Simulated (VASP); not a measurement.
A cell of Mg2Sn (antifluorite) near equilibrium:

```yaml
crystal:
  lattice:
    - [0.00000, 3.40386, 3.40386]
    - [3.40386, 0.00000, 3.40386]
    - [3.40386, 3.40386, 0.00000]
  atoms:
    - { symbol: Mg, position: [0.25000, 0.25000, 0.25000] }
    - { symbol: Mg, position: [0.75000, 0.75000, 0.75000] }
    - { symbol: Sn, position: [0.00000, 0.00000, 0.00000] }
```

All values below come from PBE GGA, VASP's PBE PAW potentials (set 64) (plane waves; VASP).

| run | ΔE (meV/atom) | σxx | σyy | σzz | largest shear component, with its sign (GPa) |
|---|---|---|---|---|---|
| as it is | 0.0 | 0.05 | 0.05 | 0.05 | 0.00 |
| after one change | 2.9 | -1.15 | -1.15 | -1.15 | 0.00 |
Stress is in GPa, positive when the cell is compressed.

Task: What was changed between the two runs?
A. uniaxial strain of -4.0 % along y
B. biaxial strain of +4.0 % in the yz plane
C. isotropic strain of +1.0 %
D. biaxial strain of -1.0 % in the yz plane

Result: C, isotropic strain of +1.0 %

The compound is Mg2Sn in the antifluorite structure.
